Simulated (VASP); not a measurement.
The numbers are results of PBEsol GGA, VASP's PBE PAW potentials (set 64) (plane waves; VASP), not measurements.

The input files of a VASP run:

File KPOINTS:
```
Automatic mesh
0
Gamma
3 3 3
0 0 0
```

POSCAR:
```
NbTl3Se4
3.9787550
 -1.0000000000   1.0000000000   1.0000000000
  1.0000000000  -1.0000000000   1.0000000000
  1.0000000000   1.0000000000  -1.0000000000
Nb Tl Se
1 3 4
direct
  0.0000000000   0.0000000000   0.0000000000
  0.5000000000   0.5000000000   0.0000000000
  0.0000000000   0.5000000000   0.5000000000
  0.5000000000   0.0000000000   0.5000000000
  0.6497000000   0.6497000000   0.6497000000
  0.3503000000   0.0000000000   0.0000000000
  0.0000000000   0.0000000000   0.3503000000
  0.0000000000   0.3503000000   0.0000000000
```

**INCAR**
```
SYSTEM = NbTl3Se4
PREC = Accurate; ENCUT = 300; LREAL = .FALSE.
LASPH = .TRUE.
EDIFF = 1E-6; NELM = 100; ALGO = Normal
LMAXMIX = 4
ISMEAR = 0; SIGMA = 0.01
GGA = PS
ISIF = 2
LWAVE = .FALSE.; LCHARG = .FALSE.
```

POTCAR, in this order: Nb_sv Tl_d Se (PBE.64 set). Program: vasp_std.

**Question.** What will the output report for the number of irreducible k-points (NKPTS), largest plane-wave count, number of space-group operations, FFT grid (NGX, NGY, NGZ)?

**Answer.** 
* **number of irreducible k-points (NKPTS)**: 4
* **largest plane-wave count**: 3043
* **number of space-group operations**: 24
* **FFT grid (NGX, NGY, NGZ)**: 40 × 40 × 40

The structure comes from a computed database's NbTl3Se4 entry (I-43m); how it stands against other phases isn't given here. The cell was not relaxed at this level.
